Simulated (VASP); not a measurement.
Computed with PBE GGA, VASP's PBE PAW potentials (set 64) (plane waves; VASP).

VASP ran on this input.

KPOINTS:
```
Automatic mesh
0
Gamma
8 8 3
0 0 0
```

INCAR:
```
ALGO = Normal
EDIFF = 1E-6
ENCUT = 300
GGA = PE
ISIF = 2
ISMEAR = -1
LASPH = .TRUE.
LCHARG = .FALSE.
LMAXMIX = 4
LREAL = .FALSE.
LWAVE = .FALSE.
NELM = 100
PREC = Accurate
SIGMA = 0.1
SYSTEM = Sc
```

POSCAR:
```
Sc
3.2219750
  1.0000000000   0.0000000000   0.0000000000
 -0.4999998448   0.8660250312   0.0000000000
  0.0000000000   0.0000000000   3.2175057224
Sc
4
Cart
 -0.0053779980   0.0109638769   0.0062644836
  0.0069275034   0.0187589682   1.6077425644
  0.0004421022   0.5703207843   0.8009690920
  0.4980085477   0.2659814018   2.4112824435
```

POTCAR, in this order: Sc_sv (PBE.64 set). Program: vasp_std.

The resulting files:

OUTCAR:
```
 ion  position               nearest neighbor table
   1  0.001  0.013  0.002-   3 3.13   3 3.17   4 3.18   4 3.19   3 3.19   4 3.28
   2  0.018  0.022  0.500-   4 3.14   3 3.15   4 3.17   3 3.21   3 3.23   4 3.27
   3  0.330  0.659  0.249-   1 3.13   2 3.15   1 3.17   1 3.19   2 3.21   2 3.23
   4  0.652  0.307  0.749-   2 3.14   2 3.17   1 3.18   1 3.19   2 3.27   1 3.28
  LATTYP: Found a hexagonal cell.
 ALAT       =     3.2219750000
 C/A-ratio  =     3.2175057224
 Subroutine PRICEL returns:
 Original cell was already a primitive cell.
 Subroutine GETGRP returns: Found  1 space group operations
The static configuration has the point symmetry C_1 .
The dynamic configuration has the point symmetry C_1 .
 Subroutine INISYM returns: Found  1 space group operations
 Subroutine IBZKPT returns following result:
 Found     98 irreducible k-points:

 Following reciprocal coordinates:
            Coordinates               Weight
  0.000000  0.000000  0.000000      1.000000
  0.125000  0.000000  0.000000      2.000000
  0.000000  0.125000  0.000000      2.000000
 -0.125000  0.125000  0.000000      2.000000
  0.250000  0.000000  0.000000      2.000000
  0.000000  0.250000  0.000000      2.000000
 -0.250000  0.250000  0.000000      2.000000
  0.375000  0.000000  0.000000      2.000000
  0.000000  0.375000  0.000000      2.000000
 -0.375000  0.375000  0.000000      2.000000
  0.500000  0.000000  0.000000      1.000000
  0.000000  0.500000  0.000000      1.000000
  0.500000  0.500000  0.000000      1.000000
  0.125000  0.125000  0.000000      2.000000
 -0.125000  0.250000  0.000000      2.000000
 -0.250000  0.125000  0.000000      2.000000
  0.250000  0.125000  0.000000      2.000000
 -0.125000  0.375000  0.000000      2.000000
 -0.375000  0.250000  0.000000      2.000000
 -0.250000  0.375000  0.000000      2.000000
  0.125000  0.250000  0.000000      2.000000
  0.375000 -0.125000  0.000000      2.000000
  0.375000  0.125000  0.000000      2.000000
 -0.125000  0.500000  0.000000      2.000000
  0.500000  0.375000  0.000000      2.000000
 -0.375000  0.500000  0.000000      2.000000
  0.125000  0.375000  0.000000      2.000000
  0.500000 -0.125000  0.000000      2.000000
  0.250000  0.250000  0.000000      2.000000
 -0.250000  0.500000  0.000000      2.000000
  0.500000  0.250000  0.000000      2.000000
  0.375000  0.250000  0.000000      2.000000
 -0.250000 -0.375000  0.000000      2.000000
  0.375000  0.375000  0.000000      2.000000
  0.000000  0.000000  0.333333      2.000000
  0.125000  0.000000  0.333333      2.000000
  0.000000  0.125000  0.333333      2.000000
 -0.125000  0.125000  0.333333      2.000000
 -0.125000 -0.000000  0.333333      2.000000
  0.000000 -0.125000  0.333333      2.000000
   k-points           NKPTS =     98   k-points in BZ     NKDIM =     98   number of bands    NBANDS=     26
   number of dos      NEDOS =    301   number of ions     NIONS =      4
   total plane-waves  NPLWV =  19440
   dimension x,y,z NGX =    18 NGY =   18 NGZ =   60
   dimension x,y,z NGXF=    36 NGYF=   36 NGZF=  120
   ions per type =               4
   PREC   = accura    normal or accurate (medium, high low for compatibility)
   ISTART =      0    job   : 0-new  1-cont  2-samecut
   ICHARG =      2    charge: 1-file 2-atom 10-const
   ISPIN  =      1    spin polarized calculation?
   LNONCOLLINEAR =      F non collinear calculations
   LSORBIT =      F    spin-orbit coupling
   INIWAV =      1    electr: 0-lowe 1-rand  2-diag
   ENCUT  =  300.0 eV  22.05 Ry    4.70 a.u.   4.55  4.55 14.64*2*pi/ulx,y,z
   NELM   =    100;   NELMIN=  2; NELMDL= -5     # of ELM steps
   EDIFF  = 0.1E-05   stopping-criterion for ELM
...
```

**OSZICAR**
```
       N       E                     dE             d eps       ncg     rms          rms(c)
DAV:   1     0.602933973180E+03    0.60293E+03   -0.16481E+04  5840   0.121E+03
DAV:   2     0.161010970060E+02   -0.58683E+03   -0.58300E+03  7288   0.758E+02
DAV:   3    -0.255901019845E+02   -0.41691E+02   -0.40615E+02  8416   0.203E+02
DAV:   4    -0.274220059340E+02   -0.18319E+01   -0.17317E+01  8448   0.380E+01
DAV:   5    -0.275186941758E+02   -0.96688E-01   -0.92542E-01  8592   0.681E+00    0.111E+01
DAV:   6    -0.252845557518E+02    0.22341E+01   -0.54389E+00  6254   0.245E+01    0.346E+00
DAV:   7    -0.252595775264E+02    0.24978E-01   -0.41938E+00  7056   0.148E+01    0.312E+00
DAV:   8    -0.249635870247E+02    0.29599E+00   -0.22953E+00  7144   0.801E+00    0.102E+00
DAV:   9    -0.249530143639E+02    0.10573E-01   -0.11111E-01  6884   0.299E+00    0.317E-01
DAV:  10    -0.249515096767E+02    0.15047E-02   -0.36933E-02  7064   0.210E+00    0.183E-01
DAV:  11    -0.249509066332E+02    0.60304E-03   -0.83960E-03  7376   0.953E-01    0.713E-02
DAV:  12    -0.249508669588E+02    0.39674E-04   -0.15918E-03  7536   0.378E-01    0.475E-02
DAV:  13    -0.249508648075E+02    0.21513E-05   -0.26009E-04  7056   0.180E-01    0.201E-02
DAV:  14    -0.249508680008E+02   -0.31934E-05   -0.49512E-05  8286   0.581E-02    0.397E-03
DAV:  15    -0.249508697967E+02   -0.17959E-05   -0.19717E-05  4040   0.194E-02    0.184E-03
DAV:  16    -0.249508711125E+02   -0.13158E-05   -0.13417E-05  3470   0.969E-03    0.929E-04
DAV:  17    -0.249508719879E+02   -0.87539E-06   -0.99957E-06  3412   0.755E-03
   1 F= -.24950872E+02 E0= -.24832546E+02  d E =-.236652E+00
```

**OUTCAR**
```
------------------------ aborting loop because EDIFF is reached ----------------------------------------
  FORCE on cell =-STRESS in cart. coord.  units (eV):
  Direction    XX          YY          ZZ          XY          YZ          ZX
  --------------------------------------------------------------------------------------
  Total        1.8943376      1.7043603      1.5380547      0.0113372      0.0126863      0.0070503
  in kB       32.5650462     29.2991975     26.4402830      0.1948949      0.2180861      0.1211998
  external PRESSURE =      29.4348422 kB  Pullay stress =       0.0000000 kB
  volume of cell :       93.20
      direct lattice vectors                 reciprocal lattice vectors
     3.221975000  0.000000000  0.000000000     0.310368640  0.179191440  0.000000000
    -1.610987000  2.790311000  0.000000000     0.000000000  0.358382990  0.000000000
     0.000000000  0.000000000 10.366723000     0.000000000  0.000000000  0.096462498
 POSITION                                       TOTAL-FORCE (eV/Angst)
 -----------------------------------------------------------------------------------
     -0.01733      0.03533      0.02018         0.016497     -0.105219     -0.116712
      0.02232      0.06044      5.18011        -0.029832     -0.133983     -0.026165
      0.00142      1.83756      2.58070         0.000105      0.094491      0.083619
      1.60457      0.85699      7.76909         0.013230      0.144710      0.059258
 -----------------------------------------------------------------------------------
    total drift:                               -0.000262     -0.000485     -0.000340
  FREE ENERGIE OF THE ION-ELECTRON SYSTEM (eV)
  ---------------------------------------------------
  free  energy   TOTEN  =       -24.9508719879 eV

  energy  without entropy=      -24.7142197173  energy(sigma->0) =      -24.83254585
```
(Selected blocks of OUTCAR.)

**OUTCAR**
```
 val. band max:        4.0347980117   @ k =   0.2500   0.2500   0.3333

 cond. band min:       4.0785461160   @ k =   0.2500   0.1250   0.0000


 Fermi energy:         4.0605409787

 k-point     1 :       0.0000    0.0000    0.0000
  band No.  band energies     occupation
      1     -45.2156      2.00000
      2     -45.1745      2.00000
      3     -45.1627      2.00000
      4     -45.1237      2.00000
      5     -24.0945      2.00000
      6     -23.8704      2.00000
      7     -23.8327      2.00000
      8     -23.6821      2.00000
      9     -23.6723      2.00000
     10     -23.6463      2.00000
     11     -23.6381      2.00000
     12     -23.6369      2.00000
     13     -23.6346      2.00000
     14     -23.6013      2.00000
     15     -23.5974      2.00000
     16     -23.5967      2.00000
     17      -1.2132      2.00000
     18       0.3244      2.00000
     19       0.3407      2.00000
     20       2.2737      2.00000
     21       4.5213      0.01976
     22       4.8457      0.00078
     23       4.9531      0.00027
     24       5.6069      0.00000
     25       5.6134      0.00000
     26       5.6799      0.00000

 k-point     2 :       0.1250    0.0000    0.0000
  band No.  band energies     occupation
      1     -45.2065      2.00000
      2     -45.1674      2.00000
      3     -45.1558      2.00000
      4     -45.1194      2.00000
      5     -24.0706      2.00000
      6     -23.8783      2.00000
      7     -23.8463      2.00000
      8     -23.7272      2.00000
      9     -23.6908      2.00000
     10     -23.6788      2.00000
     11     -23.6736      2.00000
     12     -23.6547      2.00000
     13     -23.6490      2.00000
     14     -23.6482      2.00000
     15     -23.6069      2.00000
     16     -23.6058      2.00000
     17      -0.8508      2.00000
     18       0.6369      2.00000
     19       0.6515      2.00000
     20       2.5883      2.00000
     21       4.2367      0.29311
     22       4.6645      0.00476
...
```

At this cut-off the stress carries a Pulay error, which pulls relaxed volumes low.

The structure was generated: Sc was put into an ordered model structure, which need not be its known phase. The cell was not relaxed at this level, atoms are displaced from their ideal sites. VASP warned that the highest band is occupied, so more bands are needed.
